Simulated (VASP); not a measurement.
Calculation: r2SCAN meta-GGA, VASP's PBE PAW potentials (set 64) (plane waves; VASP).

The input files of a VASP run:

### POSCAR
```
SnTe(110) slab
1
    4.5043447066     0.0000000000     0.0000000000
    0.0000000000     6.3701051700     0.0000000000
    0.0000000000     0.0000000000    28.6319546183
Sn Te
6 6
Direct
  0.0000000000   0.0000000000   0.3066201011
  0.5000000000   0.5000000000   0.3672387591
  0.0000000000   0.0000000000   0.4688081350
  0.5000000000   0.5000000000   0.5311918650
  0.0000000000   0.0000000000   0.6327612409
  0.5000000000   0.5000000000   0.6933798989
  0.5000000000   0.0000000000   0.3761103939
  0.0000000000   0.5000000000   0.2978684701
  0.5000000000   0.0000000000   0.5394833592
  0.0000000000   0.5000000000   0.4605166408
  0.5000000000   0.0000000000   0.7021315299
  0.0000000000   0.5000000000   0.6238896061
```

**INCAR**
```
IDIPOL=3
LREAL=.FALSE.   # projection in real space or not
SIGMA=0.05   # width (eV)
SYSTEM=SnTe(110) slab
LASPH=.TRUE.   # aspherical one-centre terms
NELMIN=4
ISMEAR=0
DIPOL=0.5 0.5 0.5
NELM=100
ALGO=Normal   # blocked Davidson
LMAXMIX=4   # l cut-off of mixed one-centre charges
METAGGA=R2SCAN
LDIPOL=.TRUE.
LCHARG=.FALSE.
LWAVE=.FALSE.
LVHAR=.TRUE.
PREC=Normal
LMIXTAU=.TRUE.
ENCUT=400   # plane-wave cut-off (eV)
LORBIT=11
EDIFF=1E-6
```

### KPOINTS
```
Automatic mesh
0
Gamma
5 3 1
0 0 0
```

POTCAR, in this order: Sn_d Te (PBE.64 set). Program: vasp_std. Read from the step before: WAVECAR.

Question: What does the run give for the energy per atom (σ→0)?

Answer: 
energy per atom (σ→0): -25.287 eV/atom

File OSZICAR:
```
...
DAV:   1    -0.303449807052E+03   -0.30345E+03   -0.42379E-05   760   0.261E-02    0.121E-03
DAV:   2    -0.303449802914E+03    0.41386E-05   -0.11244E-06   648   0.566E-03    0.708E-04
DAV:   3    -0.303449806033E+03   -0.31197E-05   -0.25664E-07   544   0.313E-03    0.614E-04
DAV:   4    -0.303449801719E+03    0.43141E-05   -0.22416E-07   544   0.275E-03    0.318E-04
DAV:   5    -0.303449809099E+03   -0.73794E-05   -0.54847E-07   536   0.490E-03    0.104E-04
DAV:   6    -0.303449804477E+03    0.46216E-05   -0.29349E-07   528   0.326E-03    0.977E-05
DAV:   7    -0.303449804755E+03   -0.27771E-06   -0.68348E-08   504   0.167E-03
   1 F= -.30344980E+03 E0= -.30344980E+03  d E =-.138041E-13
```

The cell is a thin slab with vacuum, built from SnTe (rock salt, which distorts at low temperature): (110) face.
